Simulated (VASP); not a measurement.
These are PBEsol GGA, VASP's PBE PAW potentials (set 64) (plane waves; VASP) values and carry that method's errors.

VASP input:

INCAR:
```
SYSTEM = BeBr2
PREC = Accurate
ENCUT = 400
EDIFF = 1E-7
NELM = 100
ALGO = Normal
LREAL = .FALSE.
LASPH = .TRUE.
ISMEAR = -5
GGA = PS
LMAXMIX = 4
LWAVE = .FALSE.
LCHARG = .TRUE.
LORBIT = 11
NEDOS = 601
ISIF = 2
LEFG = .TRUE.
```

POSCAR:
```
BeBr2
5.2903160
 -0.5417106108   0.9999999105   0.5221237422
  0.5417106108  -0.9999999105   0.5221237422
  0.5417106108   0.9999999105  -0.5221237422
Be Br
2 4
Cartesian
  0.5417106108   0.9999999105  -0.2610618711
  0.5417106108   0.9999999105   0.2610618711
  0.2263950523   0.2262554725   0.0000000000
  0.3153155585   0.7737444379   0.5221237422
  0.2263950523  -0.2262554725   0.5221237422
  0.3153155585   1.2262553830  -0.0000000000
```

### KPOINTS
```
Automatic mesh
0
Gamma
6 6 6
0 0 0
```

POTCAR, in this order: Be Br (PBE.64 set). Program: vasp_std.

The resulting files:

File OUTCAR:
```
 ion  position               nearest neighbor table
   1  0.250  0.250  0.000-   5 2.19   6 2.19   4 2.19   3 2.19
   2  0.750  0.750  0.000-   6 2.19   5 2.19   3 2.19   4 2.19
   3  0.113  0.209  0.322-   2 2.19   1 2.19
   4  0.887  0.791  0.678-   1 2.19   2 2.19
   5  0.387  0.709  0.096-   1 2.19   2 2.19
   6  0.613  0.291  0.904-   2 2.19   1 2.19
  LATTYP: Found a body centered orthorhombic cell.
 ALAT       =     5.5243991748
 B/A-ratio  =     1.0375138440
 C/A-ratio  =     1.9152546219
 Subroutine PRICEL returns:
 Original cell was already a primitive cell.
 Subroutine GETGRP returns: Found  8 space group operations
The static configuration has the point symmetry C_2h.
 The point group associated with its full space group is D_2h.
The dynamic configuration has the point symmetry C_2h.
 Subroutine INISYM returns: Found  8 space group operations
 Subroutine IBZKPT returns following result:
 Found     46 irreducible k-points:

 Following reciprocal coordinates:
            Coordinates               Weight
  0.000000  0.000000  0.000000      1.000000
  0.166667  0.000000 -0.000000      4.000000
  0.333333  0.000000  0.000000      4.000000
  0.500000 -0.000000  0.000000      2.000000
  0.000000  0.166667 -0.000000      4.000000
  0.166667  0.166667  0.000000      8.000000
  0.333333  0.166667  0.000000      8.000000
  0.500000  0.166667  0.000000      8.000000
 -0.333333  0.166667  0.000000      8.000000
 -0.166667  0.166667  0.000000      4.000000
  0.000000  0.333333  0.000000      4.000000
  0.166667  0.333333  0.000000      8.000000
  0.333333  0.333333 -0.000000      8.000000
  0.500000  0.333333  0.000000      8.000000
 -0.333333  0.333333  0.000000      4.000000
 -0.166667  0.333333 -0.000000      8.000000
  0.000000  0.500000 -0.000000      2.000000
  0.166667  0.500000 -0.000000      8.000000
  0.333333  0.500000 -0.000000      8.000000
  0.500000  0.500000  0.000000      2.000000
  0.166667  0.166667  0.166667      8.000000
  0.333333  0.166667  0.166667      4.000000
 -0.166667  0.166667  0.166667      2.000000
  0.166667  0.333333  0.166667      4.000000
  0.333333  0.333333  0.166667      4.000000
 -0.333333  0.333333  0.166667      4.000000
 -0.166667  0.333333  0.166667      4.000000
  0.500000  0.500000  0.166667      4.000000
 -0.333333  0.500000  0.166667      8.000000
 -0.166667  0.500000  0.166667      4.000000
  0.333333 -0.333333  0.166667      4.000000
  0.500000 -0.333333  0.166667      8.000000
 -0.333333 -0.333333  0.166667      8.000000
 -0.166667 -0.333333  0.166667      4.000000
  0.166667 -0.166667  0.166667      2.000000
  0.333333 -0.166667  0.166667      4.000000
  0.500000 -0.166667  0.166667      4.000000
 -0.333333 -0.166667  0.166667      4.000000
 -0.166667 -0.166667  0.166667      2.000000
 -0.333333  0.333333  0.333333      2.000000
   k-points           NKPTS =     46   k-points in BZ     NKDIM =     46   number of bands    NBANDS=     20
   number of dos      NEDOS =    601   number of ions     NIONS =      6
   total plane-waves  NPLWV = 110592
   dimension x,y,z NGX =    48 NGY =   48 NGZ =   48
   dimension x,y,z NGXF=    96 NGYF=   96 NGZF=   96
   ions per type =               2   4
   PREC   = accura    normal or accurate (medium, high low for compatibility)
   ISTART =      0    job   : 0-new  1-cont  2-samecut
   ICHARG =      2    charge: 1-file 2-atom 10-const
   ISPIN  =      1    spin polarized calculation?
   LNONCOLLINEAR =      F non collinear calculations
   LSORBIT =      F    spin-orbit coupling
...
```

**OSZICAR**
```
       N       E                     dE             d eps       ncg     rms          rms(c)
DAV:   1     0.182349151735E+03    0.18235E+03   -0.11189E+04  1840   0.107E+03
DAV:   2    -0.621467595303E+01   -0.18856E+03   -0.18202E+03  2692   0.209E+02
DAV:   3    -0.214716248813E+02   -0.15257E+02   -0.15217E+02  2200   0.709E+01
DAV:   4    -0.217084032465E+02   -0.23678E+00   -0.23629E+00  2220   0.104E+01
DAV:   5    -0.217138246941E+02   -0.54214E-02   -0.54181E-02  2184   0.152E+00    0.908E+00
DAV:   6    -0.214906781732E+02    0.22315E+00   -0.37431E-01  2184   0.317E+00    0.435E+00
DAV:   7    -0.214494609016E+02    0.41217E-01   -0.26398E-01  2148   0.259E+00    0.103E+00
DAV:   8    -0.214530392831E+02   -0.35784E-02   -0.16005E-02  2184   0.825E-01    0.430E-01
DAV:   9    -0.214535046052E+02   -0.46532E-03   -0.13447E-03  2164   0.223E-01    0.881E-02
DAV:  10    -0.214536424450E+02   -0.13784E-03   -0.45709E-04  2176   0.116E-01    0.238E-02
DAV:  11    -0.214536979590E+02   -0.55514E-04   -0.48870E-05  2180   0.400E-02    0.160E-02
DAV:  12    -0.214537061772E+02   -0.82182E-05   -0.66371E-06  2176   0.153E-02    0.211E-03
DAV:  13    -0.214537072258E+02   -0.10486E-05   -0.22792E-06  2172   0.830E-03    0.102E-03
DAV:  14    -0.214537072680E+02   -0.42196E-07   -0.22277E-07  1524   0.316E-03
   1 F= -.21453707E+02 E0= -.21453707E+02  d E =0.000000E+00
```

### OUTCAR
```
------------------------ aborting loop because EDIFF is reached ----------------------------------------
  FORCE on cell =-STRESS in cart. coord.  units (eV):
  Direction    XX          YY          ZZ          XY          YZ          ZX
  --------------------------------------------------------------------------------------
  Total        0.0360695      0.0476179     -0.0885860     -0.0000000      0.0000000      0.0000000
  in kB        0.3449885      0.4554439     -0.8472864     -0.0000000      0.0000000      0.0000000
  external PRESSURE =      -0.0156180 kB  Pullay stress =       0.0000000 kB
  volume of cell :      167.51
      direct lattice vectors                 reciprocal lattice vectors
    -2.865820312  5.290315526  2.762199587     0.000000000  0.094512321  0.181015160
     2.865820312 -5.290315526  2.762199587     0.174470115  0.000000000  0.181015160
     2.865820312  5.290315526 -2.762199587     0.174470115  0.094512321  0.000000000
 POSITION                                       TOTAL-FORCE (eV/Angst)
 -----------------------------------------------------------------------------------
      0.00000      0.00000      1.38110         0.000000     -0.000000      0.000000
      0.00000      0.00000      4.14330         0.000000     -0.000000      0.000000
      1.19770      1.19696     -0.00000        -0.010591     -0.008736     -0.000000
      1.66812      4.09335      2.76220         0.010591      0.008736      0.000000
      1.19770     -1.19696      2.76220        -0.010591      0.008736     -0.000000
      1.66812      6.48728      0.00000         0.010591     -0.008736      0.000000
 -----------------------------------------------------------------------------------
    total drift:                               -0.000000     -0.000000      0.000000
  FREE ENERGIE OF THE ION-ELECTRON SYSTEM (eV)
  ---------------------------------------------------
  free  energy   TOTEN  =       -21.4537072680 eV

  energy  without entropy=      -21.4537072680  energy(sigma->0) =      -21.45370727

 total charge

# of ion       s       p       d       tot
------------------------------------------
    1        0.360   0.583   0.000   0.943
    2        0.360   0.583   0.000   0.943
    3        1.603   3.276   0.021   4.900
    4        1.603   3.276   0.021   4.900
    5        1.603   3.276   0.021   4.900
    6        1.603   3.276   0.021   4.900
--------------------------------------------------
tot          7.132  14.272   0.083  21.488
```
(Selected blocks of OUTCAR.)

**OUTCAR**
```
 val. band max:       -0.8683221141   @ k =  -0.3333   0.3333   0.1667

 cond. band min:       4.3029764981   @ k =   0.0000   0.0000   0.0000


 Fermi energy:        -0.8480532884

 k-point     1 :       0.0000    0.0000    0.0000
  band No.  band energies     occupation
      1     -15.0600      2.00000
      2     -14.2832      2.00000
      3     -14.1354      2.00000
      4     -14.1050      2.00000
      5      -4.8494      2.00000
      6      -4.4668      2.00000
      7      -4.2295      2.00000
      8      -3.2764      2.00000
      9      -2.9987      2.00000
     10      -2.8399      2.00000
     11      -2.6714      2.00000
     12      -2.4738      2.00000
     13      -1.3623      2.00000
     14      -1.2048      2.00000
     15      -1.1272      2.00000
     16      -1.0908      2.00000
     17       4.3030      0.00000
     18       4.5760      0.00000
     19       6.0113      0.00000
     20       6.2441      0.00000

 k-point     2 :       0.1667    0.0000   -0.0000
  band No.  band energies     occupation
      1     -15.0065      2.00000
      2     -14.3309      2.00000
      3     -14.1431      2.00000
      4     -14.1154      2.00000
      5      -4.8105      2.00000
      6      -4.6924      2.00000
      7      -3.8604      2.00000
      8      -3.5106      2.00000
      9      -3.2704      2.00000
     10      -2.5918      2.00000
     11      -2.3323      2.00000
     12      -2.3320      2.00000
     13      -1.6781      2.00000
     14      -1.3114      2.00000
     15      -1.1461      2.00000
     16      -1.1431      2.00000
     17       4.7577      0.00000
     18       4.8887      0.00000
     19       5.7027      0.00000
     20       6.1416      0.00000

 k-point     3 :       0.3333    0.0000    0.0000
  band No.  band energies     occupation
      1     -14.8601      2.00000
      2     -14.4664      2.00000
      3     -14.1561      2.00000
      4     -14.1384      2.00000
      5      -4.7840      2.00000
...
```

Without a dispersion term in the relaxation, distances and binding between the weakly bound layers, chains or molecules are unreliable, and so is what depends on them.

The structure comes from a computed database's BeBr2 entry (Ibam); how it stands against other phases isn't given here. It was relaxed first.
